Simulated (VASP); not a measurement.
Given:

```yaml
crystal:
  lattice:
    - [2.58187, 1.49064, 4.80734]
    - [-2.58187, 1.49064, 4.80734]
    - [0.00000, -2.98129, 4.80734]
  atoms:
    - { symbol: Ni, position: [0.00000, 0.00000, 0.00000] }
    - { symbol: Pb, position: [0.50000, 0.50000, 0.50000] }
    - { symbol: F, position: [0.39328, 0.08912, 0.76111] }
    - { symbol: F, position: [0.60672, 0.91088, 0.23889] }
    - { symbol: F, position: [0.76111, 0.39328, 0.08912] }
    - { symbol: F, position: [0.23889, 0.60672, 0.91088] }
    - { symbol: F, position: [0.08912, 0.76111, 0.39328] }
    - { symbol: F, position: [0.91088, 0.23889, 0.60672] }
```

These are PBEsol GGA, VASP's PBE PAW potentials (set 64) (plane waves; VASP) values and carry that method's errors. Settings: 400 eV cut-off, 3×3×3 Γ-centred mesh, Fermi-Dirac smearing of 0.020 eV, potentials Ni Pb_d F.

At this cut-off the stress carries a Pulay error, which pulls relaxed volumes low. The run has a spin-polarised start. Other spin orders were not tried in this run.

Give the force on each atom (eV/Å).

```
atom      Fx      Fy      Fz
----  ------  ------  ------
Ni1    0.000   0.000   0.000
Pb2    0.000   0.000   0.000
F3    -0.282  -0.185  -0.154
F4     0.282   0.185   0.154
F5     0.301  -0.151  -0.154
F6    -0.301   0.151   0.154
F7    -0.020   0.337  -0.154
F8     0.020  -0.337   0.154
```

Give the stress tensor in GPa (positive for a compressed cell).

```
-14.14    0.00    0.00
  0.00  -14.14    0.00
  0.00    0.00  -14.43
```
The pressure is its mean diagonal, -14.24 GPa.

The structure is a scaled version of a computed database's NiPbF6 entry, so the stress is not that of the entry's own cell; how it stands against other phases isn't given here. The cell was not relaxed at this level. The k-mesh is coarse (spacing up to 0.49 per Å, 2π included), so the numbers may not be converged in it.
